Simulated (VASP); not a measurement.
All values below come from PBE GGA, VASP's PBE PAW potentials (set 64) (plane waves; VASP 6.6.1).

Input for VASP

**KPOINTS**
```
Automatic mesh
0
Gamma
1 1 1
0 0 0
```

POSCAR:
```
Ga32As31Se
1
   11.5222104216     0.0000000000     0.0000000000
    0.0000000000    11.5222104216    -0.0000000000
   -0.0000000000    -0.0000000000    11.5222104216
Ga As Se
32 31 1
Direct
  0.5000000000   0.0000000000   0.0000000000
  0.7500000000   0.2500000000   0.0000000000
  0.7500000000   0.0000000000   0.2500000000
  0.0000000000   0.0000000000   0.0000000000
  0.2500000000   0.2500000000   0.0000000000
  0.5000000000   0.5000000000   0.0000000000
  0.7500000000   0.7500000000   0.0000000000
  0.2500000000   0.0000000000   0.2500000000
  0.4978500000   0.2461890000   0.2537800000
  0.7490360000   0.4989270000   0.2513410000
  0.5000000000   0.0000000000   0.5000000000
  0.7523860000   0.2483360000   0.5042320000
  0.7500000000   0.0000000000   0.7500000000
  0.0000000000   0.5000000000   0.0000000000
  0.2500000000   0.7500000000   0.0000000000
  0.0000000000   0.2500000000   0.2500000000
  0.2500000000   0.5000000000   0.2500000000
  0.5000000000   0.7500000000   0.2500000000
  0.0000000000   0.0000000000   0.5000000000
  0.2500000000   0.2500000000   0.5000000000
  0.4995300000   0.4975620000   0.5034130000
  0.7500000000   0.7500000000   0.5000000000
  0.2500000000   0.0000000000   0.7500000000
  0.5000000000   0.2500000000   0.7500000000
  0.7500000000   0.5000000000   0.7500000000
  0.0000000000   0.7500000000   0.2500000000
  0.0000000000   0.5000000000   0.5000000000
  0.2500000000   0.7500000000   0.5000000000
  0.0000000000   0.2500000000   0.7500000000
  0.2500000000   0.5000000000   0.7500000000
  0.5000000000   0.7500000000   0.7500000000
  0.0000000000   0.7500000000   0.7500000000
  0.6250000000   0.1250000000   0.1250000000
  0.8750000000   0.3750000000   0.1250000000
  0.8750000000   0.1250000000   0.3750000000
  0.1250000000   0.1250000000   0.1250000000
  0.3750000000   0.3750000000   0.1250000000
  0.6250000000   0.6250000000   0.1250000000
  0.8750000000   0.8750000000   0.1250000000
  0.3750000000   0.1250000000   0.3750000000
  0.8750000000   0.6250000000   0.3750000000
  0.6250000000   0.1250000000   0.6250000000
  0.8750000000   0.3750000000   0.6250000000
  0.8750000000   0.1250000000   0.8750000000
  0.1250000000   0.6250000000   0.1250000000
  0.3750000000   0.8750000000   0.1250000000
  0.1250000000   0.3750000000   0.3750000000
  0.3750000000   0.6250000000   0.3750000000
  0.6250000000   0.8750000000   0.3750000000
  0.1250000000   0.1250000000   0.6250000000
  0.3750000000   0.3750000000   0.6250000000
  0.6250000000   0.6250000000   0.6250000000
  0.8750000000   0.8750000000   0.6250000000
  0.3750000000   0.1250000000   0.8750000000
  0.6250000000   0.3750000000   0.8750000000
  0.8750000000   0.6250000000   0.8750000000
  0.1250000000   0.8750000000   0.3750000000
  0.1250000000   0.6250000000   0.6250000000
  0.3750000000   0.8750000000   0.6250000000
  0.1250000000   0.3750000000   0.8750000000
  0.3750000000   0.6250000000   0.8750000000
  0.6250000000   0.8750000000   0.8750000000
  0.1250000000   0.8750000000   0.8750000000
  0.6254130000   0.3791350000   0.3785160000
```

INCAR:
```
# general
SYSTEM  = Ga32As31Se
PREC    = Normal
ENCUT   = 400
LREAL   = Auto
LASPH   = T   # aspherical one-centre terms
ISYM    = 0
NELECT  = 259.0

# electronic loop
EDIFF   = 1E-5   # SCF stop (eV)
NELM    = 100   # most electronic steps
NELMIN  = 4
ALGO    = Fast
LMAXMIX = 4

# smearing
ISMEAR  = 0   # Gaussian
SIGMA   = 0.05

# functional
GGA     = PE   # PBE

# spin
ISPIN   = 2   # spin-polarised
MAGMOM  = 64*0.0156
NUPDOWN = 1

# ions
IBRION  = 2   # conjugate gradients
NSW     = 60
ISIF    = 2   # forces and stress, cell fixed
EDIFFG  = -0.03

# output
LWAVE   = T
LCHARG  = F
LORBIT  = 10
```

POTCAR, in this order: Ga As Se (PBE.64 set). Program: vasp_gam.

The run wrote:

### OSZICAR
```
       N       E                     dE             d eps       ncg     rms          rms(c)
DAV:   1     0.158291655058E+04    0.15829E+04   -0.93862E+04   648   0.113E+03
DAV:   2    -0.602038742823E+02   -0.16431E+04   -0.15588E+04   830   0.203E+02
DAV:   3    -0.253101334651E+03   -0.19290E+03   -0.18821E+03   776   0.730E+01
DAV:   4    -0.259488028829E+03   -0.63867E+01   -0.63228E+01   744   0.137E+01
DAV:   5    -0.259633062842E+03   -0.14503E+00   -0.14442E+00   768   0.204E+00    0.214E+01
RMM:   6    -0.253761384352E+03    0.58717E+01   -0.84520E+00   648   0.399E+00    0.126E+01
RMM:   7    -0.252985349790E+03    0.77603E+00   -0.12436E+01   648   0.470E+00    0.311E+00
RMM:   8    -0.252828779174E+03    0.15657E+00   -0.97814E-01   648   0.204E+00    0.171E+00
RMM:   9    -0.252852623790E+03   -0.23845E-01   -0.39948E-01   648   0.994E-01    0.608E-01
RMM:  10    -0.252835023201E+03    0.17601E-01   -0.90875E-02   660   0.471E-01    0.241E-01
RMM:  11    -0.252838208800E+03   -0.31856E-02   -0.15359E-02   686   0.196E-01    0.183E-01
RMM:  12    -0.252838236780E+03   -0.27980E-04   -0.54196E-03   648   0.124E-01    0.480E-02
RMM:  13    -0.252838347374E+03   -0.11059E-03   -0.10331E-03   697   0.471E-02    0.410E-02
RMM:  14    -0.252838316551E+03    0.30823E-04   -0.22087E-04   654   0.244E-02    0.113E-02
RMM:  15    -0.252838333078E+03   -0.16527E-04   -0.75347E-05   581   0.120E-02    0.996E-03
RMM:  16    -0.252838331416E+03    0.16615E-05   -0.81852E-06   391   0.483E-03
   1 F= -.25283833E+03 E0= -.25283162E+03  d E =-.252838E+03  mag=     1.0000
       N       E                     dE             d eps       ncg     rms          rms(c)
DAV:   1    -0.252961073923E+03   -0.12274E+00   -0.23242E+00   720   0.260E+00    0.699E-01
RMM:   2    -0.252973465672E+03   -0.12392E-01   -0.20079E-01   651   0.698E-01    0.287E-01
RMM:   3    -0.252975381850E+03   -0.19162E-02   -0.27058E-02   674   0.274E-01    0.257E-01
RMM:   4    -0.252975384484E+03   -0.26335E-05   -0.39888E-03   674   0.105E-01    0.991E-02
RMM:   5    -0.252975480067E+03   -0.95584E-04   -0.96511E-04   681   0.501E-02    0.328E-02
RMM:   6    -0.252975492112E+03   -0.12045E-04   -0.23497E-04   626   0.221E-02    0.188E-02
RMM:   7    -0.252975494525E+03   -0.24123E-05   -0.66521E-05   532   0.123E-02
   2 F= -.25297549E+03 E0= -.25296929E+03  d E =-.137163E+00  mag=     1.0000
       N       E                     dE             d eps       ncg     rms          rms(c)
DAV:   1    -0.252992992291E+03   -0.17500E-01   -0.88239E-01   688   0.160E+00    0.423E-01
RMM:   2    -0.252997496799E+03   -0.45045E-02   -0.74423E-02   652   0.430E-01    0.167E-01
RMM:   3    -0.252998207902E+03   -0.71110E-03   -0.10157E-02   675   0.169E-01    0.147E-01
RMM:   4    -0.252998223896E+03   -0.15994E-04   -0.15687E-03   678   0.648E-02    0.585E-02
RMM:   5    -0.252998257957E+03   -0.34061E-04   -0.34549E-04   656   0.304E-02    0.200E-02
RMM:   6    -0.252998263639E+03   -0.56828E-05   -0.83009E-05   520   0.134E-02
   3 F= -.25299826E+03 E0= -.25299222E+03  d E =-.159932E+00  mag=     1.0000
       N       E                     dE             d eps       ncg     rms          rms(c)
DAV:   1    -0.253014951871E+03   -0.16694E-01   -0.54735E-01   688   0.135E+00    0.283E-01
RMM:   2    -0.253017871109E+03   -0.29192E-02   -0.39885E-02   648   0.349E-01    0.976E-02
RMM:   3    -0.253018411968E+03   -0.54086E-03   -0.61987E-03   672   0.140E-01    0.747E-02
RMM:   4    -0.253018391223E+03    0.20745E-04   -0.83172E-04   657   0.543E-02    0.296E-02
RMM:   5    -0.253018411713E+03   -0.20490E-04   -0.22883E-04   663   0.266E-02    0.127E-02
RMM:   6    -0.253018412696E+03   -0.98289E-06   -0.48666E-05   480   0.115E-02
   4 F= -.25301841E+03 E0= -.25301274E+03  d E =-.201491E-01  mag=     1.0000
       N       E                     dE             d eps       ncg     rms          rms(c)
DAV:   1    -0.253020772742E+03   -0.23610E-02   -0.34688E-01   688   0.107E+00    0.226E-01
RMM:   2    -0.253022673949E+03   -0.19012E-02   -0.25711E-02   648   0.280E-01    0.780E-02
RMM:   3    -0.253023017649E+03   -0.34370E-03   -0.39507E-03   669   0.112E-01    0.588E-02
RMM:   4    -0.253023007426E+03    0.10223E-04   -0.54772E-04   656   0.439E-02    0.235E-02
RMM:   5    -0.253023021021E+03   -0.13595E-04   -0.15031E-04   649   0.214E-02    0.102E-02
RMM:   6    -0.253023022116E+03   -0.10955E-05   -0.31584E-05   445   0.922E-03
   5 F= -.25302302E+03 E0= -.25301757E+03  d E =-.247585E-01  mag=     1.0000
       N       E                     dE             d eps       ncg     rms          rms(c)
DAV:   1    -0.253023037222E+03   -0.16201E-04   -0.18861E-03   760   0.795E-02    0.155E-02
RMM:   2    -0.253023044973E+03   -0.77512E-05   -0.12142E-04   633   0.192E-02    0.537E-03
RMM:   3    -0.253023046408E+03   -0.14358E-05   -0.17813E-05   390   0.760E-03    0.388E-03
RMM:   4    -0.253023046360E+03    0.48813E-07   -0.21571E-06   257   0.285E-03
   6 F= -.25302305E+03 E0= -.25301758E+03  d E =-.247827E-01  mag=     1.0000
       N       E                     dE             d eps       ncg     rms          rms(c)
DAV:   1    -0.253025983901E+03   -0.29375E-02   -0.98995E-02   688   0.575E-01    0.124E-01
RMM:   2    -0.253026499641E+03   -0.51574E-03   -0.69832E-03   648   0.148E-01    0.414E-02
RMM:   3    -0.253026597099E+03   -0.97459E-04   -0.11167E-03   693   0.602E-02    0.316E-02
RMM:   4    -0.253026593728E+03    0.33713E-05   -0.12694E-04   648   0.223E-02    0.142E-02
RMM:   5    -0.253026596306E+03   -0.25779E-05   -0.37283E-05   466   0.113E-02
   7 F= -.25302660E+03 E0= -.25302102E+03  d E =-.354995E-02  mag=     1.0000
       N       E                     dE             d eps       ncg     rms          rms(c)
DAV:   1    -0.253027090526E+03   -0.49680E-03   -0.77323E-02   720   0.509E-01    0.110E-01
RMM:   2    -0.253027500691E+03   -0.41016E-03   -0.55830E-03   648   0.132E-01    0.378E-02
RMM:   3    -0.253027583582E+03   -0.82891E-04   -0.91744E-04   694   0.543E-02    0.292E-02
RMM:   4    -0.253027581989E+03    0.15923E-05   -0.10423E-04   631   0.201E-02    0.130E-02
RMM:   5    -0.253027584392E+03   -0.24032E-05   -0.30663E-05   440   0.103E-02
   8 F= -.25302758E+03 E0= -.25302192E+03  d E =-.453803E-02  mag=     1.0000
       N       E                     dE             d eps       ncg     rms          rms(c)
DAV:   1    -0.253028728236E+03   -0.11462E-02   -0.72640E-02   680   0.479E-01    0.103E-01
RMM:   2    -0.253029093282E+03   -0.36505E-03   -0.46665E-03   648   0.118E-01    0.301E-02
RMM:   3    -0.253029160031E+03   -0.66749E-04   -0.71774E-04   688   0.481E-02    0.262E-02
RMM:   4    -0.253029157705E+03    0.23258E-05   -0.78788E-05   590   0.173E-02
   9 F= -.25302916E+03 E0= -.25302337E+03  d E =-.157331E-02  mag=     1.0000
```

OUTCAR:
```
------------------------ aborting loop because EDIFF is reached ----------------------------------------
  FORCE on cell =-STRESS in cart. coord.  units (eV):
  Direction    XX          YY          ZZ          XY          YZ          ZX
  --------------------------------------------------------------------------------------
  Total       35.1613884     35.1828483     35.1134891      0.1934065      0.0008315     -0.0735433
  in kB       36.8272416     36.8497183     36.7770730      0.2025696      0.0008709     -0.0770276
  external PRESSURE =      36.8180110 kB  Pullay stress =       0.0000000 kB
  volume of cell :     1529.70
      direct lattice vectors                 reciprocal lattice vectors
    11.522210422  0.000000000  0.000000000     0.086788903  0.000000000  0.000000000
     0.000000000 11.522210422  0.000000000     0.000000000  0.086788903  0.000000000
     0.000000000  0.000000000 11.522210422     0.000000000  0.000000000  0.086788903
  FREE ENERGIE OF THE ION-ELECTRON SYSTEM (eV)
  ---------------------------------------------------
  free  energy   TOTEN  =      -253.0291577051 eV

  energy  without entropy=     -253.0175874731  energy(sigma->0) =     -253.02337259

 total charge

# of ion       s       p       d       tot
------------------------------------------
    1        1.092   1.136   0.126   2.355
    2        1.091   1.138   0.126   2.355
    3        1.091   1.138   0.126   2.355
    4        1.090   1.135   0.126   2.351
    5        1.092   1.136   0.126   2.355
    6        1.091   1.138   0.126   2.356
    7        1.092   1.136   0.126   2.354
    8        1.092   1.135   0.126   2.353
    9        1.102   1.088   0.125   2.315
   10        1.102   1.087   0.125   2.314
   11        1.091   1.137   0.126   2.354
   12        1.102   1.088   0.125   2.315
   13        1.093   1.136   0.126   2.355
   14        1.092   1.136   0.126   2.355
   15        1.090   1.135   0.125   2.350
   16        1.091   1.138   0.126   2.355
   17        1.091   1.138   0.126   2.355
   18        1.091   1.138   0.126   2.355
   19        1.092   1.136   0.126   2.355
   20        1.091   1.137   0.126   2.353
   21        1.102   1.087   0.125   2.314
   22        1.091   1.138   0.126   2.355
   23        1.090   1.135   0.126   2.351
   24        1.091   1.137   0.126   2.354
   25        1.091   1.136   0.126   2.354
   26        1.092   1.136   0.126   2.354
   27        1.091   1.137   0.126   2.354
   28        1.092   1.137   0.126   2.355
   29        1.092   1.135   0.126   2.354
   30        1.093   1.136   0.126   2.354
   31        1.092   1.136   0.126   2.354
   32        1.090   1.135   0.126   2.351
   33        1.218   1.589   0.025   2.832
   34        1.218   1.589   0.025   2.832
   35        1.218   1.589   0.025   2.831
   36        1.217   1.590   0.024   2.832
   37        1.218   1.590   0.025   2.833
   38        1.218   1.589   0.025   2.832
   39        1.217   1.591   0.024   2.832
   40        1.218   1.588   0.025   2.831
   41        1.218   1.589   0.025   2.831
   42        1.218   1.589   0.025   2.831
   43        1.218   1.588   0.025   2.831
   44        1.217   1.591   0.024   2.832
   45        1.217   1.590   0.024   2.832
   46        1.217   1.590   0.024   2.832
   47        1.227   1.589   0.024   2.841
   48        1.218   1.589   0.025   2.832
   49        1.227   1.590   0.024   2.841
   50        1.217   1.590   0.024   2.832
   51        1.218   1.588   0.025   2.831
   52        1.218   1.588   0.025   2.831
   53        1.217   1.591   0.024   2.832
   54        1.217   1.590   0.024   2.832
   55        1.227   1.589   0.024   2.841
   56        1.217   1.590   0.024   2.832
   57        1.234   1.579   0.024   2.837
   58        1.217   1.591   0.024   2.832
   59        1.217   1.591   0.024   2.832
   60        1.234   1.579   0.024   2.837
   61        1.217   1.591   0.024   2.832
   62        1.234   1.579   0.024   2.837
   63        1.227   1.585   0.024   2.836
   64        1.480   2.362   0.021   3.863
--------------------------------------------------
tot         74.279  87.779   4.806 166.864

 magnetization (x)

# of ion       s       p       d       tot
------------------------------------------
    1        0.006   0.003   0.001   0.010
    2        0.012   0.002   0.000   0.014
    3        0.013   0.002   0.000   0.015
    4        0.009   0.002   0.000   0.011
    5        0.006   0.003   0.001   0.010
    6        0.012   0.002   0.000   0.014
    7        0.006   0.003   0.001   0.010
    8        0.007   0.003   0.001   0.010
    9        0.008   0.013   0.000   0.022
   10        0.008   0.013   0.000   0.022
   11        0.012   0.002   0.000   0.014
   12        0.008   0.013   0.000   0.021
   13        0.007   0.003   0.001   0.010
   14        0.006   0.003   0.001   0.010
   15        0.009   0.002   0.000   0.011
   16        0.013   0.002   0.000   0.015
   17        0.013   0.002   0.000   0.015
...
```
(Selected blocks of OUTCAR.)

CONTCAR:
```
Ga32As31Se
   1.00000000000000
    11.5222104216000005    0.0000000000000000    0.0000000000000000
     0.0000000000000000   11.5222104216000005    0.0000000000000000
     0.0000000000000000    0.0000000000000000   11.5222104216000005
  Ga              As              Se
    32    31     1
Direct
     0.4996264967518861    0.9996965246939470    0.0000786789870548
     0.7496911843375287    0.2500941646860081    0.9993349924735103
     0.7498000750349478    0.9990045954123957    0.2501996777242709
     0.0000769248905444    0.9998527567518405    0.9999520528313992
     0.2499364307343584    0.2497119922669267    0.0001426964161688
     0.5000351000464216    0.4995608431588109    0.9994506708329878
     0.7503990209848246    0.7502517746320133    0.9999358188152393
     0.2494291292100044    0.9993749944763414    0.2495052445410809
     0.4950859084731521    0.2448610061251251    0.2458672499653588
     0.7547838125919208    0.5047537344086687    0.2453342621452772
     0.5001983091010970    0.9987107865508319    0.5001867007207098
     0.7553533002737075    0.2447658794614801    0.5056382296146257
     0.7504900014512094    0.9993559831169073    0.7507328038778538
     0.0002606152243444    0.5004134721175133    0.9999664582366428
     0.2498677240363519    0.7500535692663997    0.9999485777537814
     0.0009544451078472    0.2501251546680325    0.2503001051706065
     0.2492462608437651    0.4997400835981358    0.2501879175476481
     0.5001264337320251    0.7507436766074562    0.2504327309133956
     0.0003368105238354    0.9994641624165411    0.5004730417804840
     0.2487086274087590    0.2500312326833836    0.5000574129743243
     0.4946820103319993    0.5049413746606474    0.5058726592325057
     0.7498699525228830    0.7510086299391505    0.4998548180860176
     0.2498997000334674    0.9998109910307303    0.7502107334339065
     0.5001877403766446    0.2498885183829210    0.7514104406157507
     0.7498626380200125    0.4998981064293496    0.7513176482268867
     0.0003434030421616    0.7502648397813420    0.2496519996680837
     0.0011397531967038    0.4999265159977406    0.4998721064063190
     0.2497324184873876    0.7502342748489433    0.5003913955234223
     0.0005537629985705    0.2495333597809398    0.7509247464356292
     0.2493080378038462    0.5005508642563382    0.7508412948211690
     0.4995440575966668    0.7504272107850287    0.7508548892511958
     0.0001281563113551    0.7501236857610787    0.7501700722079705
     0.6255265198187021    0.1247119526964969    0.1249324795032384
     0.8753274896839405    0.3742661029976387    0.1247222217220821
     0.8754462464580138    0.1245154173460793    0.3744467107943372
     0.1250917080400626    0.1250114904767331    0.1249981983852315
     0.3748528114717930    0.3753926819667581    0.1250554954534685
     0.6242864628093828    0.6252892734187706    0.1247307647443420
     0.8750432587159851    0.8748604885391322    0.1250498676206415
     0.3743520419169765    0.1242540807080521    0.3760110382413761
     0.8753882545896435    0.6253818227189043    0.3756817023882511
     0.6243775521858865    0.1243609138257299    0.6257264063180288
     0.8756561087440407    0.3757107056863183    0.6257349756273978
     0.8749374767288842    0.1249529144385646    0.8750791367528109
     0.1249165669452634    0.6249515402200536    0.1250861416372243
     0.3750449948960576    0.8749880693507981    0.1250794899100702
     0.1250039503283604    0.3750424651759042    0.3749584221743704
     0.3746136866709744    0.6252626454492635    0.3745669615588803
     0.6250152124215327    0.8749168339405059    0.3750117034725112
     0.1247107150142885    0.1247989718377648    0.6252286164662586
     0.3742534095262458    0.3741055489111801    0.6259493533576336
     0.6256781995447657    0.6255848817081686    0.6257360042832619
     0.8750119544958131    0.8750993602703689    0.6250717625877003
     0.3748893787083226    0.1248532947291426    0.8754195380060580
     0.6249689211373219    0.3749740869381602    0.8752856445808507
     0.8751173966981128    0.6250872100971069    0.8753431780053552
     0.1249735744390157    0.8748970374111821    0.3751521361700045
     0.1251792397529750    0.6250998221768639    0.6250773857930733
     0.3748798732379177    0.8746875260455005    0.6252125837176572
     0.1250460254763091    0.3749773820552700    0.8754383567288800
     0.3750081777737723    0.6249188240476495    0.8751075780364684
     0.6249819072200519    0.8750155292363881    0.8753522042938325
     0.1249958835515503    0.8750035311658094    0.8750439405451195
     0.6249817595178073    0.3750018356607773    0.3758938738923038
```

The cell is charged, with a uniform compensating background. The supercell is sampled at Γ alone, which is coarse: total energies, pressure and levels can be off, energies of defects by several tenths of an eV.

The cell is a supercell with a defect, built from GaAs (zinc blende): Se_As, charge -2. Se on an As site is a shallow donor, so the added electrons go into conduction-band states spread over the whole cell, as the small moments on all the Ga atoms show. This is not a bound -2 state of the defect.
